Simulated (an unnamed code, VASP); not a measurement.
# GeCl2 in two plane-wave programs

Wanted: the spread between two codes on one cell, functional and k mesh. The cell is generated by rule, not measured, and may not be a known phase. The cell is taken from a series of runs on this material, whose earlier steps may have relaxed, scaled, displaced or heated it; both programs get it as it stands.

Main program and level: unnamed code; plane waves, with VASP 6.6.1 beside it; single point at PBEsol.

The structure was built from a prototype and need not be the compound's stable phase.

**1. The structure**

It takes space group P4_12_12 (No. 92, tetragonal). Conventional cell: a = 4.589 Å, b = 4.589 Å, c = 12.980 Å, α = 90.00°, β = 90.00°, γ = 90.00°. Ge has 6 Cl at 2.65 to 2.93 Å nearest. Cl has 3 Ge at 2.65 to 2.93 Å nearest. Farther neighbours and most contacts between anions are not listed.

Structure file:

```cif
data_structure
_symmetry_space_group_name_H-M 'P 1'
_symmetry_Int_Tables_number 1
_cell_length_a 4.5890
_cell_length_b 4.5890
_cell_length_c 12.9798
_cell_angle_alpha 90.000
_cell_angle_beta 90.000
_cell_angle_gamma 90.000
_cell_volume 273.35
loop_
_atom_site_label
_atom_site_type_symbol
_atom_site_fract_x
_atom_site_fract_y
_atom_site_fract_z
_atom_site_occupancy
Ge1 Ge 0.52157 0.52157 0.75000 1
Ge2 Ge 0.47843 0.47843 0.25000 1
Ge3 Ge 0.02157 0.97843 0.50000 1
Ge4 Ge 0.97843 0.02157 0.00000 1
Cl5 Cl 0.99216 0.47859 0.87500 1
Cl6 Cl 0.00784 0.52141 0.37500 1
Cl7 Cl 0.47859 0.99216 0.62500 1
Cl8 Cl 0.52141 0.00784 0.12500 1
Cl9 Cl 0.02141 0.49216 0.12500 1
Cl10 Cl 0.97859 0.50784 0.62500 1
Cl11 Cl 0.50784 0.97859 0.87500 1
Cl12 Cl 0.49216 0.02141 0.37500 1
```

**2. VASP: single point, PBEsol**

A single point gives forces, pressure and levels at one fixed geometry, so differences don't come from the geometry; what else differs is listed under the comparison.

Lines of VASP's logs that name or quote its potential files are left out.

Contents of INCAR:

```
SYSTEM = GeCl2
PREC = Accurate
ENCUT = 500
EDIFF = 1E-06
NELM = 120
ISMEAR = 0
SIGMA = 0.02
LREAL = .FALSE.
ALGO = Normal
GGA = PS
NBANDS = 69
LORBIT = 11
LWAVE = .FALSE.
LCHARG = .FALSE.
ISIF = 2
LASPH = .TRUE.
GGA_COMPAT = .FALSE.
EFERMI = MIDGAP
KPAR = 2
```

Contents of POSCAR:

```
GeCl2
1.0
    0.0000000000     -3.2449479433     -3.2449479433
    0.0000000000      3.2449479433     -3.2449479433
   12.9797917732      0.0000000000      0.0000000000
Ge Cl
4 8
Direct
    0.5215719948      0.5215719948      0.7500000000
    0.4784280052      0.4784280052      0.2500000000
    0.0215719948      0.9784280052      0.5000000000
    0.9784280052      0.0215719948      0.0000000000
    0.9921608380      0.4785867865      0.8750000000
    0.0078391620      0.5214132135      0.3750000000
    0.4785867865      0.9921608380      0.6250000000
    0.5214132135      0.0078391620      0.1250000000
    0.0214132135      0.4921608380      0.1250000000
    0.9785867865      0.5078391620      0.6250000000
    0.5078391620      0.9785867865      0.8750000000
    0.4921608380      0.0214132135      0.3750000000
```

Contents of KPOINTS:

```
Automatic mesh
0
Gamma
6 6 2
0 0 0
```

The projector-augmented-wave data sets are Ge_d and Cl (PBE family, release 64).

Command:

```bash
mpirun -np 2 vasp_std
```

Numbers of over 12 decimals in the logs are rounded to 6 here.

The log of the run:

```text
[banner, memory and clock lines left out]
running    2 mpi-ranks, on    1 nodes
 distrk:  each k-point on    1 cores,    2 groups
 distr:  one band on    1 cores,    1 groups

 POSCAR found type information on POSCAR GeCl
 POSCAR found :  2 types and      12 ions
|                                                                             |
|               ----> ADVICE to this user running VASP <----                  |
|                                                                             |
|     You enforced a specific xc type in the INCAR file but a different       |
|     [... a line on the potential file left out ...]
|     I HOPE YOU KNOW WHAT YOU ARE DOING!                                     |
|                                                                             |

 LDA part: xc-table for (Slater+PW92), standard interpolation
 POSCAR, INCAR and KPOINTS ok, starting setup
 FFT: planning ... GRIDC
 FFT: planning ... GRID_SOFT
 FFT: planning ... GRID
 WAVECAR not read
 entering main loop
       N       E                     dE             d eps       ncg     rms          rms(c)
DAV:   1     0.153204249246E+04    0.15320E+04   -0.46338E+04  3767   0.301E+03
DAV:   2     0.316433192356E+03   -0.12156E+04   -0.11495E+04  2768   0.966E+02
DAV:   3    -0.124454799171E+02   -0.32888E+03   -0.31004E+03  3316   0.241E+02
DAV:   4    -0.437977322242E+02   -0.31352E+02   -0.30623E+02  3184   0.870E+01
DAV:   5    -0.451494809557E+02   -0.13517E+01   -0.13418E+01  3223   0.179E+01    0.120E+01
DAV:   6    -0.435434716162E+02    0.16060E+01   -0.27306E+00  3829   0.881E+00    0.734E+00
DAV:   7    -0.434952190195E+02    0.48253E-01   -0.10703E+00  3663   0.359E+00    0.246E+00
DAV:   8    -0.434882819399E+02    0.69371E-02   -0.23755E-01  3556   0.292E+00    0.330E-01
DAV:   9    -0.434845824073E+02    0.36995E-02   -0.19217E-02  3847   0.959E-01    0.147E-01
DAV:  10    -0.434852143423E+02   -0.63194E-03   -0.19973E-03  3343   0.169E-01    0.922E-02
DAV:  11    -0.434854125896E+02   -0.19825E-03   -0.37622E-04  3566   0.107E-01    0.218E-02
DAV:  12    -0.434854124095E+02    0.18010E-06   -0.50967E-05  3119   0.282E-02    0.103E-02
DAV:  13    -0.434854235691E+02   -0.11160E-04   -0.14575E-05  2576   0.160E-02    0.381E-03
DAV:  14    -0.434854235652E+02    0.39308E-08   -0.81940E-07  2051   0.877E-03
   1 F= -.43485424E+02 E0= -.43485424E+02  d E =0.000000E+00
```

Hardware: 2 MPI ranks of Intel Xeon 6975P-C (Granite Rapids), shared host.

OUTCAR, selected parts (step 2):

```text
ion  position               nearest neighbor table
   1  0.522  0.522  0.750-  10 2.65  11 2.65   5 2.71   7 2.71
   2  0.478  0.478  0.250-   9 2.65  12 2.65   6 2.71   8 2.71
   3  0.022  0.978  0.500-   6 2.65   7 2.65  10 2.71  12 2.71
   4  0.978  0.022  0.000-   5 2.65   8 2.65   9 2.71  11 2.71
   5  0.992  0.479  0.875-   4 2.65   1 2.71
   6  0.008  0.521  0.375-   3 2.65   2 2.71
   7  0.479  0.992  0.625-   3 2.65   1 2.71
   8  0.521  0.008  0.125-   4 2.65   2 2.71
   9  0.021  0.492  0.125-   2 2.65   4 2.71
  10  0.979  0.508  0.625-   1 2.65   3 2.71
  11  0.508  0.979  0.875-   1 2.65   4 2.71
  12  0.492  0.021  0.375-   2 2.65   3 2.71

  LATTYP: Found a simple tetragonal cell.
 ALAT       =     4.5890493906
 C/A-ratio  =     2.8284271247

 Subroutine GETGRP returns: Found  8 space group operations
 (whereof  2 operations were pure point group operations)

The static configuration has the point symmetry C_2 .
 The point group associated with its full space group is D_4 .

 Found     20 irreducible k-points:

   k-points           NKPTS =     20   k-points in BZ     NKDIM =     20   number of bands    NBANDS=     69

   dimension x,y,z NGX =    36 NGY =   36 NGZ =   96
   dimension x,y,z NGXF=    72 NGYF=   72 NGZF=  192

   ENCUT  =  500.0 eV  36.75 Ry    6.06 a.u.   8.37  8.37 23.67*2*pi/ulx,y,z

   NELECT =     112.0000    total number of electrons

 k-points in reciprocal lattice and weights: Automatic mesh
   0.00000000  0.00000000  0.00000000       0.014
   0.16666667  0.00000000  0.00000000       0.056
   0.33333333  0.00000000  0.00000000       0.056
   0.50000000  0.00000000  0.00000000       0.028
   0.16666667  0.16666667  0.00000000       0.056
   0.33333333  0.16666667  0.00000000       0.111
   0.50000000  0.16666667  0.00000000       0.056
   0.33333333  0.33333333  0.00000000       0.056
   0.50000000  0.33333333  0.00000000       0.056
[...]
0.50000000  0.33333333  0.50000000       0.056
   0.50000000  0.50000000  0.50000000       0.014

 average (electrostatic) potential at core
       1 -76.1460       2 -76.1460       3 -76.1460       4 -76.1460       5 -92.2314
       6 -92.2314       7 -92.2314       8 -92.2314       9 -92.2314      10 -92.2314
      11 -92.2314      12 -92.2314

 E-fermi :   3.5085

 k-point     1 :       0.0000    0.0000    0.0000
  band No.  band energies     occupation
    ...
     52       1.2333      2.00000
     53       1.2363      2.00000
     54       1.5829      2.00000
     55       1.5829      2.00000
     56       1.9391      2.00000
     57       4.8255      0.00000
     58       4.8255      0.00000
     59       4.9994      0.00000
     60       4.9994      0.00000
     61       5.0799      0.00000
    ...

 k-point     2 :       0.1667    0.0000    0.0000
  band No.  band energies     occupation
    ...
     52       1.2355      2.00000
     53       1.3788      2.00000
     54       1.7059      2.00000
     55       1.7264      2.00000
     56       1.8846      2.00000
     57       5.0524      0.00000
     58       5.1122      0.00000
     59       5.3442      0.00000
     60       5.3458      0.00000
     61       5.4179      0.00000
    ...

 k-point     3 :       0.3333    0.0000    0.0000
  band No.  band energies     occupation
    ...
     52       1.6530      2.00000
     53       1.6637      2.00000
     54       1.7091      2.00000
     55       2.1320      2.00000
     56       2.1363      2.00000
     57       5.5054      0.00000
     58       5.5141      0.00000
     59       6.1223      0.00000
     60       6.1825      0.00000
     61       6.2479      0.00000
    ...

  Total        0.1239118      1.4057178      1.4057178      0.0000000      0.0000000      0.0000000
  in kB        0.7262902      8.2393993      8.2393993      0.0000000      0.0000000      0.0000000
  external PRESSURE =       5.7350296 kB  Pullay stress =       0.0000000 kB

  energy-cutoff  :      500.00
  volume of cell :      273.35
      direct lattice vectors                 reciprocal lattice vectors
     0.000000000 -3.244947943 -3.244947943     0.000000000 -0.154085677 -0.154085677
     0.000000000  3.244947943 -3.244947943     0.000000000  0.154085677 -0.154085677
    12.979791773  0.000000000  0.000000000     0.077042838  0.000000000  0.000000000

 POSITION                                       TOTAL-FORCE (eV/Angst)
 -----------------------------------------------------------------------------------
      9.73484      0.00000     -3.38495        -0.000000      0.000000     -0.146752
      3.24495      0.00000     -3.10495        -0.000000      0.000000      0.146752
      6.48990      3.10495     -3.24495        -0.000000     -0.146752      0.000000
      0.00000     -3.10495     -3.24495        -0.000000      0.146752      0.000000
     11.35732     -1.66652     -4.77250         0.012023     -0.030329      0.038137
      4.86742      1.66652     -1.71740         0.012023      0.030329     -0.038137
      8.11237      1.66652     -4.77250        -0.012023      0.030329      0.038137
      1.62247     -1.66652     -1.71740        -0.012023     -0.030329     -0.038137
      1.62247      1.52755     -1.66652         0.012023     -0.038137     -0.030329
      8.11237     -1.52755     -4.82337         0.012023      0.038137      0.030329
     11.35732      1.52755     -4.82337        -0.012023     -0.038137      0.030329
      4.86742     -1.52755     -1.66652        -0.012023      0.038137     -0.030329
 -----------------------------------------------------------------------------------
    total drift:                               -0.000000      0.000000     -0.000000

  FREE ENERGIE OF THE ION-ELECTRON SYSTEM (eV)
  ---------------------------------------------------
  free  energy   TOTEN  =       -43.4854235652 eV

  energy  without entropy=      -43.4854235652  energy(sigma->0) =      -43.48542357

 total charge
# of ion       s       p       d       tot
------------------------------------------
    1        1.426   0.484  10.020  11.931
    2        1.426   0.484  10.020  11.931
    3        1.426   0.484  10.020  11.931
    4        1.426   0.484  10.020  11.931
    5        1.600   3.467   0.000   5.067
    6        1.600   3.467   0.000   5.067
    7        1.600   3.467   0.000   5.067
    8        1.600   3.467   0.000   5.067
    9        1.600   3.467   0.000   5.067
   10        1.600   3.467   0.000   5.067
   11        1.600   3.467   0.000   5.067
   12        1.600   3.467   0.000   5.067
--------------------------------------------------
tot         18.504  29.675  40.082  88.260

[... 3 further parts left out ...]
```

The run ends at a pressure of 0.57 GPa, with forces up to 0.15 eV/Å.

**3. The unnamed code: single point, PBEsol**

The unnamed code runs on its default PAW (the set named soft_2) files.

The same cell, functional, mesh and smearing now go to the unnamed code, which takes its cutoff from its data sets.

Contents of input.yaml:

```yaml
crystal:
  lattice:
    - [0.0, -3.2449479433, -3.2449479433]
    - [0.0, 3.2449479433, -3.2449479433]
    - [12.9797917732, 0.0, 0.0]
  atoms:
    - { symbol: Ge, position: [0.5215719948, 0.5215719948, 0.75] }
    - { symbol: Ge, position: [0.4784280052, 0.4784280052, 0.25] }
    - { symbol: Ge, position: [0.0215719948, -0.0215719948, 0.5] }
    - { symbol: Ge, position: [-0.0215719948, 0.0215719948, 0.0] }
    - { symbol: Cl, position: [-0.007839162, 0.4785867865, 0.875] }
    - { symbol: Cl, position: [0.007839162, 0.5214132135, 0.375] }
    - { symbol: Cl, position: [0.4785867865, -0.007839162, 0.625] }
    - { symbol: Cl, position: [0.5214132135, 0.007839162, 0.125] }
    - { symbol: Cl, position: [0.0214132135, 0.492160838, 0.125] }
    - { symbol: Cl, position: [-0.0214132135, 0.507839162, 0.625] }
    - { symbol: Cl, position: [0.507839162, -0.0214132135, 0.875] }
    - { symbol: Cl, position: [0.492160838, 0.0214132135, 0.375] }
kpoints:
  mp_grid: { grid: [6, 6, 2] }
hamiltonian:
  xc: pbesol
scf:
  occupations: { method: gaussian, width: 0.02 }
output:
  forces: true
  stress: true
  eigenvalues: true
```

Command:

```bash
dft run input.yaml --threads 4 --pin off --max-ram 7168MiB --backend cpu --events-out ev --progress --plain --runs-dir out
```

The log of the run:

```text
Engine: dft, aarch64-unknown-linux-gnu
Pseudopotentials: kind: paw
Pseudopotential: Ge, paw, valence charge 14, recommended cutoff 420 eV (normal), Ge.paw
Pseudopotential: Cl, paw, valence charge 7, recommended cutoff 420 eV (normal), Cl.paw
Functional definition: PBEsol
  exchange = pbesol_x
  correlation = pbesol_c
Crystal: 12 atoms, lattice volume = 273.346 Å³
Basis set: ecut = 420 eV, 5363 PW (Γ), exchange–correlation on 64×64×180 points (8 copies of the dense FFT grid, shifted against one another)
Bands: 68, of which v1, the nominal top of the filled ones, is band 56 counted from 1 (55 counted from 0)
Symmetry: 8 space group operations
Space group: P41212 (ITA 92), of the structure as read, at distance tolerance 6.5e-5 Å
k-points: 20 of 72
Non-local potential: Ge, projectors of the file, l = 0: 2, l = 1: 2, l = 2: 3, l = 3: 1
Non-local potential: Cl, projectors of the file, l = 0: 2, l = 1: 2, l = 2: 2
PAW form: soft (Blöchl's): semilocal exchange-correlation on the pseudo side does not see the compensation charge
PAW frozen core: Ge, regenerated for the run's functional, and the local potential with it (the file was generated under x = pbe(κ = 0.804, μ = 0.219515), c = pbe(β = 0.066725))
PAW frozen core: Cl, regenerated for the run's functional, and the local potential with it (the file was generated under x = pbe(κ = 0.804, μ = 0.219515), c = pbe(β = 0.066725))
PAW one-centre angular grid: Ge, 590 points (default); XC on 64 Gauss nodes
PAW one-centre angular grid: Cl, 110 points (default); XC on 64 Gauss nodes
Initial density: superposition of atomic densities (neutral atoms: chi_scale 0, normalization atom), corrected by the library's trained network
Initial wavefunctions: pseudopotential atomic-orbital guess
Functional: x = pbesol(κ = 0.804, μ = 0.123457), c = pbesol(β = 0.046)
SCF iter   1: F=—  HF=-25508.282583 eV  |F-HF|=—  |Δ(HF+E_count)|=         —  Δρ=4.38e-3  dr2=7.81e-2  ethr=1.77e-3  ⟨swp⟩=7.8  Hψ=5113  notcnv=0
preconditioner: auto → Resta (q_TF=auto, 2.351 Å⁻¹)  ε∞=3.2  [insulator: Δε(μ)=2.386 eV  Ē_g=16.133 eV  σ=0.020 eV  W_gap=1.00  n_scr=56 (ndim 8)  ℏωp=23.8 eV  f_vac=0.080  D(μ)=0.00/eV (n_scr^D=0)  ε∞_Penn≈3.2]
SCF iter   2: F=—  HF=-25508.256956 eV  |F-HF|=—  |Δ(HF+E_count)|=   2.56e-2  Δρ=1.47e-3  dr2=6.16e-3  ethr=6.97e-5  ⟨swp⟩=2.1  Hψ=2202  notcnv=0  defer=118
SCF iter   3: F=—  HF=-25508.257468 eV  |F-HF|=—  |Δ(HF+E_count)|=   5.12e-4  Δρ=5.38e-4  dr2=5.64e-4  ethr=5.50e-6  ⟨swp⟩=2.5  Hψ=2209  notcnv=0  defer=78
automatic band count: iteration 3 solves 66 bands in place of 68: the levels show a gap, and the empty bands left out lie too high to hold charge; the band table lists the bands solved (type scf.n_extra_bands for more)
SCF iter   4: F=—  HF=-25508.258121 eV  |F-HF|=—  |Δ(HF+E_count)|=   6.52e-4  Δρ=1.32e-4  dr2=5.46e-5  ethr=5.04e-7  ⟨swp⟩=2.0  Hψ=2371  notcnv=0  defer=78
SCF iter   5: F=—  HF=-25508.258237 eV  |F-HF|=—  |Δ(HF+E_count)|=   1.16e-4  Δρ=4.40e-5  dr2=9.48e-6  ethr=4.87e-8  ⟨swp⟩=2.0  Hψ=2324  notcnv=0  defer=78
SCF iter   6: F=—  HF=-25508.258262 eV  |F-HF|=—  |Δ(HF+E_count)|=   2.51e-5  Δρ=1.74e-5  dr2=1.48e-6  ethr=8.46e-9  ⟨swp⟩=2.0  Hψ=2351  notcnv=0  defer=78
SCF iter   7: F=-25508.258267 eV  HF=-25508.258267 eV  |F-HF|=1.85e-7  |Δ(HF+E_count)|=   4.88e-6  Δρ=4.08e-6  dr2=5.89e-8  ethr=8.93e-11  ⟨swp⟩=7.2  Hψ=6292  notcnv=0
SCF 1 converged in 7 iterations: F = -25508.258267 eV  dr2 = 5.89e-8
  greatest PAW one-centre occupation: 0.999 electrons in one spin orbital (limit 2), on the Ge atom at site 1 (counted from 0), in its partial waves of l = 2
SCF converged after 7 iterations
Free energy (F): -25508.258267 eV
Harris-Foulkes:  -25508.258267 eV  (|F-HF|=1.85e-7)
Internal energy: -25508.258267 eV  (E = F + TS)
E sigma→0 (E₀):  -25508.258267 eV
Fermi energy:    5.580609 eV
--- Per-component energies (eV) ---
  E_band       = -854.178115
  E_kinetic    = 1717.833176
  E_local      = -12192.975529  (includes V_loc(G=0)·N_el)
  E_nonlocal   = 1883.512540
  E_hartree    = 5065.443846
  E_xc         = -1143.563301
  E_vxc        = -1223.328581  (∫ρ·V_xc dr)
  E_paw        = -13017.402029  (= ΣΔE_a)
  E_vpaw       = -1170.106063  (= ΣTr[D̂ρ^β])
  E_aug_tail   = 0.001960  (compensation charges beyond the density's cutoff)
  E_ewald      = -7825.408132
  E_core_change = 4.299202  (= ΣΔE_core)
  E_smearing   = -0.000000  (= −TS)
  E_closure    = 0.000000  (closes the sum)
  Σ components = -25508.258267   (vs F -25508.258267, Δ=0.00e0)
--- Forces (eV/Å), atoms counted from 1 ---
  atom   1  Ge     0.00000000     0.00000000    -0.14786047
  atom   2  Ge     0.00000000     0.00000000     0.14786047
  atom   3  Ge    -0.00000000    -0.14786047     0.00000000
  atom   4  Ge    -0.00000000     0.14786047     0.00000000
  atom   5  Cl     0.01188514    -0.02952709     0.03906160
  atom   6  Cl     0.01188514     0.02952709    -0.03906160
  atom   7  Cl    -0.01188514     0.02952709     0.03906160
  atom   8  Cl    -0.01188514    -0.02952709    -0.03906160
  atom   9  Cl     0.01188514    -0.03906160    -0.02952709
  atom  10  Cl     0.01188514     0.03906160     0.02952709
  atom  11  Cl    -0.01188514    -0.03906160     0.02952709
  atom  12  Cl    -0.01188514     0.03906160    -0.02952709
  max |Σ_I F_I| component: 1.39e-17 eV/Å
--- Stress (GPa, compression-positive) ---
        0.136942      -0.000000       0.000000
        0.000000       0.895189      -0.000000
        0.000000      -0.000000       0.895189
  P = ⅓ Tr σ = 0.6424 GPa (6.424 kbar)
--- Band table (eV; the first three rows and the last of 20) ---
  k-point 0: bands = [... 52 lower, 3.3123, 3.6594, 3.6594, 4.0156, 6.8955, 6.8955, 7.0677, 7.0677, ... 6 higher]
  k-point 1: bands = [... 52 lower, 3.5304, 3.5304, 3.6720, 3.6720, 6.9907, 6.9907, 7.1190, 7.1190, ... 6 higher]
  k-point 2: bands = [... 52 lower, 3.4553, 3.7807, 3.8016, 3.9611, 7.1210, 7.1798, 7.4139, 7.4156, ... 6 higher]
  k-point 19: bands = [... 52 lower, 3.9676, 3.9676, 3.9676, 3.9676, 7.8500, 7.8500, 7.8500, 7.8500, ... 6 higher]
```

Elapsed: 5.9 s, on 4 threads of Arm Neoverse V2, shared host; peak memory 0.78 GiB.

The run ends at a pressure of 0.64 GPa, with forces up to 0.15 eV/Å.

**4. Differences**

Known differences besides the potentials themselves: the cutoff is 420 eV in the unnamed code and 500 eV in VASP; the unnamed code makes its cores anew for this functional, VASP keeps those of its PBE data sets. Total energies have different zeros and are not compared.

The two programs side by side:

| quantity | unnamed code | VASP | difference |
| --- | --- | --- | --- |
| pressure (GPa) | 0.64 | 0.57 | +0.07 |
| gap on the k mesh (eV) | 2.450 | 2.455 | -0.005 |

Forces on 8 of the 12 atoms, those with the largest forces and the largest differences (eV/Å; atoms numbered as in POSCAR):

```
atom         unnamed x, y, z            VASP x, y, z
 Ge1    0.000, 0.000, -0.148    0.000, 0.000, -0.147
 Ge2     0.000, 0.000, 0.148     0.000, 0.000, 0.147
 Ge3    0.000, -0.148, 0.000    0.000, -0.147, 0.000
 Ge4     0.000, 0.148, 0.000     0.000, 0.147, 0.000
 Cl5    0.012, -0.030, 0.039    0.012, -0.030, 0.038
 Cl6    0.012, 0.030, -0.039    0.012, 0.030, -0.038
 Cl7    -0.012, 0.030, 0.039    -0.012, 0.030, 0.038
 Cl8  -0.012, -0.030, -0.039  -0.012, -0.030, -0.038
```

The forces differ by 0.7 meV/Å r.m.s., which is 1.3 % of the r.m.s. force of 0.05 eV/Å (both taken over all components). A gap on the mesh is an upper bound, since the band edges may lie between its points.

[end of part 1 of 2]

[Lines on the potential files, build, host, timing and source positions are cut from VASP's logs without a mark.]

[Logs are printed without paths, hosts, clocks, repeated set-up lines and the standing remarks that a program may print on its own settings, such as how far it seeks lower states.]

[Hosts, paths, dates, database ids (printed as entryN), source tags and the programs' standing remarks are cut or masked in the printed files.]
